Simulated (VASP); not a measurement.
Calculation: LDA (Ceperley-Alder, Perdew-Zunger), VASP's LDA PAW potentials (set 64) (plane waves; VASP).

VASP input:

### INCAR
```
! general
SYSTEM              = InP
PREC                = Accurate
ENCUT               = 500
LREAL               = .False.   ! projection in real space or not
LASPH               = .True.

! electronic loop
EDIFF               = 1E-6
NELM                = 100
ALGO                = Normal
LMAXMIX             = 4   ! l cut-off of mixed one-centre charges

! smearing
ISMEAR              = 0   ! Gaussian
SIGMA               = 0.05

! ions
IBRION              = 2
NSW                 = 30   ! most ionic steps
ISIF                = 3
EDIFFG              = -0.01   ! ionic stop

! output
LWAVE               = .False.
LCHARG              = .False.

! other
LATTICE_CONSTRAINTS = .FALSE. .FALSE. .TRUE.
```

**KPOINTS**
```
K-points
0
gamma
 4 6 6
0 0 0
```

### POSCAR
```
InP
1
    5.9873224937     0.0000000000     0.0000000000
    0.0000000000     4.2492737898     0.0000000000
    0.0000000000     0.0000000000     4.0482701548
In P
2 2
Direct
  0.9963681331   0.0000000000   0.0000000000
  0.4963681331   0.5000000000   0.5000000000
  0.2536318669   0.0000000000   0.5000000000
  0.7536318669   0.5000000000   0.0000000000
```

POTCAR, in this order: In_d P (LDA.64 set). Program: vasp_std.

Output

File OSZICAR:
```
       N       E                     dE             d eps       ncg     rms          rms(c)
DAV:   1     0.294139760926E+03    0.29414E+03   -0.16570E+04  2112   0.181E+03
DAV:   2     0.102092532830E+02   -0.28393E+03   -0.27975E+03  2136   0.420E+02
DAV:   3    -0.188978098680E+02   -0.29107E+02   -0.28805E+02  2638   0.151E+02
DAV:   4    -0.200591432788E+02   -0.11613E+01   -0.11591E+01  2576   0.321E+01
DAV:   5    -0.201204850247E+02   -0.61342E-01   -0.61335E-01  3308   0.645E+00    0.798E+00
DAV:   6    -0.193476535251E+02    0.77283E+00   -0.17416E+00  2868   0.179E+01    0.460E+00
DAV:   7    -0.192790191284E+02    0.68634E-01   -0.56724E-01  3300   0.461E+00    0.156E+00
DAV:   8    -0.192673393468E+02    0.11680E-01   -0.70440E-02  3158   0.308E+00    0.627E-01
DAV:   9    -0.192665225331E+02    0.81681E-03   -0.13597E-02  2928   0.175E+00    0.205E-01
DAV:  10    -0.192661029802E+02    0.41955E-03   -0.16651E-03  3240   0.583E-01    0.105E-01
DAV:  11    -0.192661166257E+02   -0.13646E-04   -0.35991E-04  3288   0.154E-01    0.943E-02
DAV:  12    -0.192661140756E+02    0.25502E-05   -0.50091E-05  2576   0.438E-02    0.211E-02
DAV:  13    -0.192661128940E+02    0.11815E-05   -0.56112E-06  2264   0.241E-02    0.486E-03
DAV:  14    -0.192661128379E+02    0.56154E-07   -0.20230E-06  1752   0.787E-03
   1 F= -.19266113E+02 E0= -.19266096E+02  d E =-.192661E+02
```

OUTCAR:
```
------------------------ aborting loop because EDIFF is reached ----------------------------------------
  FORCE on cell =-STRESS in cart. coord.  units (eV):
  Direction    XX          YY          ZZ          XY          YZ          ZX
  --------------------------------------------------------------------------------------
  Total       -2.1619489     -2.8536915     -0.0385961      0.0000000      0.0000000      0.0000000
  in kB      -33.6309513    -44.3915960     -0.6003944      0.0000000      0.0000000      0.0000000
  external PRESSURE =     -26.2076472 kB  Pullay stress =       0.0000000 kB
  volume of cell :      103.00
      direct lattice vectors                 reciprocal lattice vectors
     5.987322494  0.000000000  0.000000000     0.167019565  0.000000000  0.000000000
     0.000000000  4.249273790  0.000000000     0.000000000  0.235334330  0.000000000
     0.000000000  0.000000000  4.048270155     0.000000000  0.000000000  0.247019088
  FREE ENERGIE OF THE ION-ELECTRON SYSTEM (eV)
  ---------------------------------------------------
  free  energy   TOTEN  =       -19.2661128379 eV

  energy  without entropy=      -19.2660794569  energy(sigma->0) =      -19.26609615

 reached required accuracy - stopping structural energy minimisation
```
(Selected blocks of OUTCAR.)

File OUTCAR:
```
 val. band max:        4.9549653343   @ k =   0.0000   0.0000   0.0000

 cond. band min:       5.1118998339   @ k =   0.0000   0.0000   0.0000


 Fermi energy:         5.0334331686

 k-point     1 :       0.0000    0.0000    0.0000
  band No.  band energies     occupation
      1      -9.5526      2.00000
      2      -9.3884      2.00000
      3      -9.3805      2.00000
      4      -9.3772      2.00000
      5      -9.2922      2.00000
      6      -9.2837      2.00000
      7      -9.2755      2.00000
      8      -9.2393      2.00000
      9      -9.2389      2.00000
     10      -9.2087      2.00000
     11      -6.6255      2.00000
     12      -4.3534      2.00000
     13      -1.0847      2.00000
     14       2.3196      2.00000
     15       2.8169      2.00000
     16       4.6487      2.00000
     17       4.6706      2.00000
     18       4.9550      1.97354
     19       5.1119      0.02646
     20       6.2778      0.00000
     21       7.2087      0.00000
     22       8.4611      0.00000

 k-point     2 :       0.2500    0.0000    0.0000
  band No.  band energies     occupation
      1      -9.5319      2.00000
      2      -9.4170      2.00000
      3      -9.3680      2.00000
      4      -9.3628      2.00000
      5      -9.3055      2.00000
      6      -9.2910      2.00000
      7      -9.2763      2.00000
      8      -9.2444      2.00000
      9      -9.2345      2.00000
     10      -9.2131      2.00000
     11      -6.4006      2.00000
     12      -4.8974      2.00000
     13      -0.2965      2.00000
     14       2.5557      2.00000
     15       3.0415      2.00000
     16       3.0522      2.00000
     17       4.1145      2.00000
     18       4.4882      2.00000
     19       6.4813      0.00000
     20       6.6442      0.00000
     21       7.4749      0.00000
     22       8.1783      0.00000

 k-point     3 :       0.5000    0.0000    0.0000
  band No.  band energies     occupation
      1      -9.4783      2.00000
...
```

Unless said otherwise, spin-orbit coupling is left out, though it shifts the bands of the heavy elements here.

The compound is InP in the zinc blende structure. This periodic cell, without a surface, stands for a (110) film held at an in-plane strain of about +3 % along each of the first two axes, with the third free to relax. The two strains aren't exactly equal against a cubic crystal, since a/b departs slightly from √2.
